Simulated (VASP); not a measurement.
Calculation: PBEsol GGA, VASP's PBE PAW potentials (set 64) (plane waves; VASP).

Gaps are without spin-orbit coupling.

```json
{
 "volume_per_atom": "10.71 Å^3/atom",
 "band gap (over mesh and band path)": "7.30 eV",
 "smallest direct gap (over mesh and band path)": "7.48 eV"
}
```

Q: Which relaxed crystal gives these values?
(A) PtS2, P-3m1 (164)
(B) MgO, Fm-3m (225)
(C) BPO4, I-4 (82)
(D) Si, Fd-3m (227)

A: C, BPO4, I-4 (82)
